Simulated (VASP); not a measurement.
# TiP (F-43m) in VASP: a series of runs

TiP is run at these levels: PBEsol; tasks: single point.

All numbers are computed with VASP 6.6.1; they aren't measurements. Logs are shortened: lines on timing, memory, paths and dates and some standing lists are left out, and cuts for length are marked.

### 1 The cell of the first run

The structure is cubic, space group F-43m (No. 216). The conventional cell has a = 5.451 Å, b = 5.451 Å, c = 5.451 Å, α = 90.00°, β = 90.00°, γ = 90.00°. Ti (site symmetry -43m) has 4 P at 2.36 Å within 3.1 Å. Within 3.1 Å of P (site symmetry -43m) lie 4 Ti at 2.36 Å.

### 2 Single point, PBEsol (volume scaled by 0.980)

INCAR reads:

```
PREC = Accurate
ENCUT = 520
EDIFF = 1E-6
ISMEAR = 0
SIGMA = 0.05
LREAL = False
LASPH = True
NELM = 60
ALGO = Normal
ISIF = 2
LWAVE = False
LCHARG = False
GGA = PS
NBANDS = 16
```

KPOINTS reads:

```
regular mesh
0
Gamma
  10 10 10
```

POSCAR reads:

```
TiP
1.0
    0.0000000000      2.7254833043      2.7254833043
    2.7254833043      0.0000000000      2.7254833043
    2.7254833043      2.7254833043      0.0000000000
Ti P
1 1
Direct
    0.0000000000      0.0000000000      0.0000000000
    0.2500000000      0.2500000000      0.2500000000
```

Potentials or basis: VASP PAW PBE potentials, release 64 (Ti_sv, P).

Command:

```console
$ cat potpaw_PBE.64/Ti_sv/POTCAR potpaw_PBE.64/P/POTCAR > POTCAR
$ mpirun -np 1 vasp_std > vasp.out
```

OUTCAR:

```text
PREC = Accurate
   ENCUT = 520
   EDIFF = 1E-6
   ISMEAR = 0
   LREAL = False
   LASPH = True
   NELM = 60
   ISIF = 2
   GGA = PS

 ion  position               nearest neighbor table
   1  0.000  0.000  0.000-   2 2.36   2 2.36   2 2.36   2 2.36
   2  0.250  0.250  0.250-   1 2.36   1 2.36   1 2.36   1 2.36

  LATTYP: Found a face centered cubic cell.
 ALAT       =     5.4509666086

  Lattice vectors:

 A1 = (   0.0000000000,   2.7254833043,   2.7254833043)
 A2 = (   2.7254833043,   0.0000000000,   2.7254833043)
 A3 = (   2.7254833043,   2.7254833043,   0.0000000000)

Analysis of symmetry for initial positions (statically):
=====================================================================
 Subroutine PRICEL returns:
 Original cell was already a primitive cell.

 Routine SETGRP: Setting up the symmetry group for a
 face centered cubic supercell.

 Subroutine GETGRP returns: Found 24 space group operations
 (whereof 24 operations were pure point group operations)
 out of a pool of 48 trial point group operations.

The static configuration has the point symmetry T_d .

Analysis of symmetry for dynamics (positions and initial velocities):
=====================================================================
 Subroutine PRICEL returns:
 Original cell was already a primitive cell.

 Routine SETGRP: Setting up the symmetry group for a
 face centered cubic supercell.

 Subroutine GETGRP returns: Found 24 space group operations
 (whereof 24 operations were pure point group operations)
 out of a pool of 48 trial point group operations.

The dynamic configuration has the point symmetry T_d .

 Subroutine INISYM returns: Found 24 space group operations
 (whereof 24 operations are pure point group operations),
 and found     1 'primitive' translations

----------------------------------------------------------------------------------------

                                     Primitive cell

  volume of cell :      40.4912

  direct lattice vectors                    reciprocal lattice vectors
     0.000000000  2.725483304  2.725483304    -0.183453701  0.183453701  0.183453701
     2.725483304  0.000000000  2.725483304     0.183453701 -0.183453701  0.183453701
     2.725483304  2.725483304  0.000000000     0.183453701  0.183453701 -0.183453701

  length of vectors
     3.854415453  3.854415453  3.854415453     0.317751131  0.317751131  0.317751131

  position of ions in fractional coordinates (direct lattice)
     0.000000000  0.000000000  0.000000000
     0.250000000  0.250000000  0.250000000

  ion indices of the primitive-cell ions
   primitive index   ion index
                 1           1
                 2           2

----------------------------------------------------------------------------------------

 KPOINTS: regular mesh

Automatic generation of k-mesh.
 Grid dimensions read from file:
 generate k-points for:   10   10   10

 Generating k-lattice:

  Cartesian coordinates                     Fractional coordinates (reciprocal lattice)
    -0.018345370  0.018345370  0.018345370     0.100000000  0.000000000  0.000000000
     0.018345370 -0.018345370  0.018345370     0.000000000  0.100000000  0.000000000
     0.018345370  0.018345370 -0.018345370     0.000000000  0.000000000  0.100000000

  Length of vectors
     0.031775113  0.031775113  0.031775113

  Shift w.r.t. Gamma in fractional coordinates (k-lattice)
     0.000000000  0.000000000  0.000000000

 Subroutine IBZKPT returns following result:
 ===========================================

 Found     47 irreducible k-points:

 Following reciprocal coordinates:
            Coordinates               Weight
  0.000000  0.000000  0.000000      1.000000
  0.100000  0.000000  0.000000      8.000000
  0.200000  0.000000  0.000000      8.000000
  0.300000  0.000000  0.000000      8.000000
  0.400000  0.000000  0.000000      8.000000
  0.500000  0.000000  0.000000      4.000000
[... 16 lines left out ...]
  0.300000  0.300000  0.000000      6.000000
  0.400000  0.300000  0.000000     24.000000
 [... further k-points ...]
   k-points           NKPTS =     47   k-points in BZ     NKDIM =     47   number of bands    NBANDS=     16
   number of dos      NEDOS =    301   number of ions     NIONS =      2
   total plane-waves  NPLWV =  27000
   dimension x,y,z NGX =    30 NGY =   30 NGZ =   30
   dimension x,y,z NGXF=    60 NGYF=   60 NGZF=   60
   ions per type =               1   1
   NGX,Y,Z   is equivalent  to a cutoff of  12.94, 12.94, 12.94 a.u.
   NGXF,Y,Z  is equivalent  to a cutoff of  25.88, 25.88, 25.88 a.u.
 SYSTEM =  unknown system
   PREC   = accura    normal or accurate (medium, high low for compatibility)
   ISTART =      0    job   : 0-new  1-cont  2-samecut
   ICHARG =      2    charge: 1-file 2-atom 10-const
   ISPIN  =      1    spin polarized calculation?
   LNONCOLLINEAR =      F non collinear calculations
   LSORBIT =      F    spin-orbit coupling
   LASPH  =      T    aspherical Exc in radial PAW
   ENCUT  =  520.0 eV  38.22 Ry    6.18 a.u.   7.17  7.17  7.17*2*pi/ulx,y,z
   NELM   =     60;   NELMIN=  2; NELMDL= -5     # of ELM steps
   EDIFF  = 0.1E-05   stopping-criterion for ELM
   LREAL  =      F    real-space projection
   EDIFFG = 0.1E-04   stopping-criterion for IOM
   NSW    =      0    number of steps for IOM
   IBRION =     -1    ionic relax: 0-MD 1-quasi-New 2-CG
   NFREE  =      0    steps in history (QN), initial steepest desc. (CG)
   ISIF   =      2    stress and relaxation
   ISYM   =      2    0-nonsym 1-usesym 2-fastsym
   POTIM  = 0.5000    time-step for ionic-motion
   TEBEG  =    0.0;   TEEND  =   0.0 temperature during run
   PSTRESS=    0.0 pullay stress
   NELECT =      17.0000    total number of electrons
   NUPDOWN=      -1.0000    fix difference up-down
   EMIN   =  10.00;   EMAX   =-10.00  energy-range for DOS
   EFERMI =   0.00;   METHOD = LEGACY
   ISMEAR =     0;   SIGMA  =   0.05  broadening in eV -4-tet -1-fermi 0-gaus
   EFERMI_NEDOS =   21; number of points for ismear=-14 and -15
   IALGO  =     38    algorithm
   IMIX   =      4    mixing-type and parameters
     AMIX     =   0.40;   BMIX     =  1.00
     AMIX_MAG =   1.60;   BMIX_MAG =  1.00
  volume/ion in A,a.u.               =      20.25       136.62
  Fermi-wavevector in a.u.,A,eV,Ry     =   1.225851  2.316522 20.445613  1.502710
  Thomas-Fermi vector in A             =   2.360873
   LORBIT       =      0    0 simple, 1 ext, 2 COOP (PROOUT), +10 PAW based schemes
   GGA     = PS    functional components
   LHFCALC =     F    Hartree Fock is set to
   AEXX    =    0.0000 exact exchange contribution
   IVDW    =     0    specifies the selected vdW correction
   LEPSILON=     F    determine dielectric tensor
   LRPA    =     F    only Hartree local field effects (RPA)
 non-spin polarized calculation
 Gauss-broadening in eV      SIGMA  =   0.05
  energy-cutoff  :      520.00
  volume of cell :       40.49
 maximum number of plane-waves:      1106
 NGX is ok and might be reduce to    30
   NGX = 15   NGY = 15   NGZ = 15

 number of electron      16.9999995 magnetization

 Free energy of the ion-electron system (eV)
  ---------------------------------------------------
  ext. energy  EPLUGINS =         0.00000000
  ---------------------------------------------------
  free energy    TOTEN  =       -15.01962604 eV

  energy without entropy =      -15.01779931  energy(sigma->0) =      -15.01871268

 E-fermi :   5.8381     XC(G=0): -10.1486

 val. band max:        5.8214880943   @ k =  -0.3000   0.3000   0.1000
 cond. band min:       5.8878755521   @ k =   0.3000   0.2000   0.1000
 fundamental gap:      0.0663874578
 Fermi energy:         5.8380683135

 k-point     1 :       0.0000    0.0000    0.0000
  band No.  band energies     occupation
      1     -51.2405      2.00000
      2     -27.6004      2.00000
      3     -27.6004      2.00000
      4     -27.6004      2.00000
      5      -5.3762      2.00000
      6       3.0932      2.00000
[... 8 lines left out ...]
     15      13.5937      0.00000
     16      13.5937      0.00000

 k-point     2 :       0.1000    0.0000    0.0000
  band No.  band energies     occupation
      1     -51.2401      2.00000
      2     -27.6054      2.00000
      3     -27.6012      2.00000
      4     -27.6012      2.00000
      5      -5.2765      2.00000
      6       2.9110      2.00000
[... 8 lines left out ...]
     15      13.5471      0.00000
     16      13.7742      0.00000

 k-point     3 :       0.2000    0.0000    0.0000
  band No.  band energies     occupation
      1     -51.2392      2.00000
      2     -27.6182      2.00000
      3     -27.6031      2.00000
      4     -27.6031      2.00000
      5      -5.0014      2.00000
      6       2.4816      2.00000
[... 8 lines left out ...]
     15      13.4371      0.00000
     16      14.1524      0.00000

 k-point     4 :       0.3000    0.0000    0.0000
  band No.  band energies     occupation
      1     -51.2381      2.00000
      2     -27.6339      2.00000
      3     -27.6054      2.00000
      4     -27.6054      2.00000
      5      -4.6264      2.00000
      6       2.0085      2.00000
[... 8 lines left out ...]
     15      13.8565      0.00000
     16      14.3850      0.00000
[... 324 lines left out ...]
 k-point    22 :      -0.2000    0.2000    0.0000
  band No.  band energies     occupation
      1     -51.2378      2.00000
      2     -27.6320      2.00000
      3     -27.6144      2.00000
      4     -27.6053      2.00000
      5      -4.5001      2.00000
      6       2.1086      2.00000
[... 8 lines left out ...]
     15      13.1204      0.00000
     16      14.4875      0.00000

 k-point    23 :       0.3000    0.3000    0.0000
  band No.  band energies     occupation
      1     -51.2374      2.00000
      2     -27.6338      2.00000
      3     -27.6125      2.00000
      4     -27.6125      2.00000
      5      -4.3743      2.00000
      6       1.8291      2.00000
[... 8 lines left out ...]
     15      13.2364      0.00000
     16      16.3524      0.00000

 k-point    24 :       0.4000    0.3000    0.0000
  band No.  band energies     occupation
      1     -51.2367      2.00000
      2     -27.6410      2.00000
      3     -27.6162      2.00000
      4     -27.6147      2.00000
      5      -4.1062      2.00000
      6       1.6671      2.00000
[... 8 lines left out ...]
     15      13.2815      0.00000
     16      16.2329      0.00000

 [... further k-points ...]

------------------------ aborting loop because EDIFF is reached ----------------------------------------

  FORCE on cell =-STRESS in cart. coord.  units (eV):
  Direction    XX          YY          ZZ          XY          YZ          ZX
  --------------------------------------------------------------------------------------
  -------------------------------------------------------------------------------------
  Total        0.5368641      0.5368641      0.5368641      0.0000000      0.0000000      0.0000000
  in kB       21.2429273     21.2429273     21.2429273      0.0000000      0.0000000      0.0000000
  external PRESSURE =      21.2429273 kB  Pullay stress =       0.0000000 kB

 VOLUME and BASIS-vectors are now :
 -----------------------------------------------------------------------------
  energy-cutoff  :      520.00
  volume of cell :       40.49
      direct lattice vectors                 reciprocal lattice vectors
     0.000000000  2.725483304  2.725483304    -0.183453701  0.183453701  0.183453701
     2.725483304  0.000000000  2.725483304     0.183453701 -0.183453701  0.183453701
     2.725483304  2.725483304  0.000000000     0.183453701  0.183453701 -0.183453701

 POSITION                                       TOTAL-FORCE (eV/Angst)
 -----------------------------------------------------------------------------------
      0.00000      0.00000      0.00000         0.000000      0.000000      0.000000
      1.36274      1.36274      1.36274        -0.000000     -0.000000     -0.000000
 -----------------------------------------------------------------------------------
    total drift:                                0.000000      0.000000      0.000000

  FREE ENERGIE OF THE ION-ELECTRON SYSTEM (eV)
  ---------------------------------------------------
  free  energy   TOTEN  =       -15.0196260448 eV

  energy  without entropy=      -15.0177993085  energy(sigma->0) =      -15.01871268
```

It took 49 s on 1 thread of Intel Xeon 6975P-C, shared host; peak memory 0.18 GiB.

Results:

```
Free energy : -15.0196 eV
Pressure    : 2.1 GPa
```

Caveat: the cell differs from its parent crystal (volume scaled by 0.980); the PAW data sets were made with another functional, which shifts forces and pressure a little.

### 3 Single point, PBEsol

This run uses another cell than the first one, of 20.66 Å³/atom, 1.020 times its volume.

INCAR reads:

```
ALGO = Normal
EDIFF = 1E-6
ENCUT = 520
GGA = PS
ISIF = 2
ISMEAR = 0
LASPH = T
LCHARG = F
LREAL = F
LWAVE = F
NBANDS = 16
NELM = 60
PREC = Accurate
SIGMA = 0.05
```

KPOINTS reads:

```
k-points
0
Gamma
  10 10 10
```

POSCAR reads:

```
TiP
1.0
    0.0000000000      2.7438992907      2.7438992907
    2.7438992907      0.0000000000      2.7438992907
    2.7438992907      2.7438992907      0.0000000000
Ti P
1 1
Direct
    0.0000000000      0.0000000000      0.0000000000
    0.2500000000      0.2500000000      0.2500000000
```

Potentials or basis: VASP PAW PBE potentials, release 64 (Ti_sv, P).

Command:

```console
$ cat potpaw_PBE.64/Ti_sv/POTCAR potpaw_PBE.64/P/POTCAR > POTCAR
$ mpirun -np 1 vasp_std > vasp.out
```

Wall time 51 s (1 thread of Intel Xeon 6975P-C, shared host); peak memory 0.18 GiB.

It converged, with:

```
Free energy : -15.0254 eV
Pressure    : 0.1 GPa
```

Levels at points of the mesh, in eV from the Fermi level:
| k point | band 6 | band 7 | band 8 | band 9 | band 10 | band 11 |
| --- | --- | --- | --- | --- | --- | --- |
| (0.00, 0.00, 0.00) | -2.71 | -2.71 | -2.71 | 0.49 | 0.49 | 3.75 |
| (0.50, 0.00, 0.00) | -4.28 | -2.41 | -2.41 | 0.78 | 0.78 | 0.96 |
| (0.50, 0.50, 0.00) | -4.43 | -1.85 | -1.85 | -0.69 | 1.11 | 1.19 |

Caveat: the PAW data sets were made with another functional, which shifts forces and pressure a little.

### 4 Single point, PBEsol

This run uses another cell than the first one, of 20.90 Å³/atom, 1.032 times its volume.

INCAR reads:

```
SYSTEM = TiP
PREC = Accurate
ENCUT = 520
EDIFF = 1E-7
ISMEAR = 0
SIGMA = 0.05
LREAL = .FALSE.
LASPH = .TRUE.
NELM = 80
ALGO = Normal
ISIF = 2
LWAVE = .FALSE.
LCHARG = .TRUE.
GGA = PS
LELF = .TRUE.
LVHAR = .TRUE.
NBANDS = 16
```

KPOINTS reads:

```
regular mesh
0
G
  10 10 10
  0 0 0
```

POSCAR reads:

```
TiP
1.0
    0.0000000000      2.7543418284      2.7543418284
    2.7543418284      0.0000000000      2.7543418284
    2.7543418284      2.7543418284      0.0000000000
Ti P
1 1
Direct
    0.0000000000      0.0000000000      0.0000000000
    0.2500000000      0.2500000000      0.2500000000
```

Command:

```console
$ cat potpaw_PBE.64/Ti_sv/POTCAR potpaw_PBE.64/P/POTCAR > POTCAR
$ mpirun -np 1 vasp_std > vasp.out
```

It took 62 s on 1 thread of Intel Xeon 6975P-C, shared host; peak memory 0.18 GiB.

The run converged. Its results:

| Item | Value |
| --- | --- |
| Free energy | -15.0244 eV |
| Pressure | -0.9 GPa |

Levels at points of the mesh, in eV from the Fermi level:
| k point | band 6 | band 7 | band 8 | band 9 | band 10 | band 11 |
| --- | --- | --- | --- | --- | --- | --- |
| (0.00, 0.00, 0.00) | -2.69 | -2.69 | -2.69 | 0.48 | 0.48 | 3.68 |
| (0.50, 0.00, 0.00) | -4.25 | -2.39 | -2.39 | 0.77 | 0.77 | 0.94 |
| (0.50, 0.50, 0.00) | -4.39 | -1.85 | -1.85 | -0.67 | 1.08 | 1.17 |

Caveat: the PAW data sets were made with another functional, which shifts forces and pressure a little.

### 5 Single point, PBEsol (volume scaled by 1.040)

INCAR reads:

```
PREC = Accurate ; ENCUT = 520
EDIFF = 1E-6 ; ISMEAR = 0
SIGMA = 0.05 ; LREAL = F
LASPH = T ; NELM = 80
ALGO = Normal ; ISIF = 2
LWAVE = F ; LCHARG = T
GGA = PS ; LELF = T
LVHAR = T ; NBANDS = 16
```

KPOINTS reads:

```
regular mesh
0
Gamma
  10 10 10
```

POSCAR reads:

```
TiP
1.0
    0.0000000000      2.7800073695      2.7800073695
    2.7800073695      0.0000000000      2.7800073695
    2.7800073695      2.7800073695      0.0000000000
Ti P
1 1
Direct
    0.0000000000      0.0000000000      0.0000000000
    0.2500000000      0.2500000000      0.2500000000
```

Command:

```console
$ cat potpaw_PBE.64/Ti_sv/POTCAR potpaw_PBE.64/P/POTCAR > POTCAR
$ mpirun -np 1 vasp_std > vasp.out
```

Wall time 52 s (1 thread of Intel Xeon 6975P-C, shared host); peak memory 0.18 GiB.

The run converged. Its results:

```
Free energy : -15.0089 eV
Pressure    : -3.3 GPa
```

Levels at points of the mesh, in eV from the Fermi level:
| k point | band 4 | band 5 | band 6 | band 7 | band 8 | band 9 | band 10 | band 11 | band 12 | band 13 |
| --- | --- | --- | --- | --- | --- | --- | --- | --- | --- | --- |
| (0.00, 0.00, 0.00) | -33.57 | -11.01 | -2.65 | -2.65 | -2.65 | 0.46 | 0.46 | 3.53 | 4.81 | 4.81 |
| (0.50, 0.00, 0.00) | -33.58 | -9.89 | -4.18 | -2.36 | -2.36 | 0.73 | 0.73 | 0.89 | 3.02 | 3.02 |
| (0.50, 0.50, 0.00) | -33.59 | -9.52 | -4.30 | -1.85 | -1.85 | -0.63 | 1.02 | 1.11 | 1.44 | 1.44 |

Caveat: the cell differs from its parent crystal (volume scaled by 1.040); the PAW data sets were made with another functional, which shifts forces and pressure a little.

### 6 Overview

| cell | gap on the mesh (eV) | pressure (GPa) |
| --- | --- | --- |
| a = 3.854 Å, angles 60.0°, 2 atoms | none | 2.1 |
| a = 3.880 Å, angles 60.0°, 2 atoms | none | 0.1 |
| a = 3.895 Å, angles 60.0°, 2 atoms | none | -0.9 |
| a = 3.932 Å, angles 60.0°, 2 atoms | none | -3.3 |

Alike in all rows: task single point; level PBEsol; potentials or basis VASP PAW PBE potentials, release 64 (Ti_sv, P); no spin polarisation; k mesh 10 × 10 × 10; cutoff (eV) 520; smearing gaussian 0.05 eV.

Caveats: the PAW data sets were made with another functional, which shifts forces and pressure a little.

Total energies depend on the potentials used, so only differences within one code and one set of settings carry meaning.
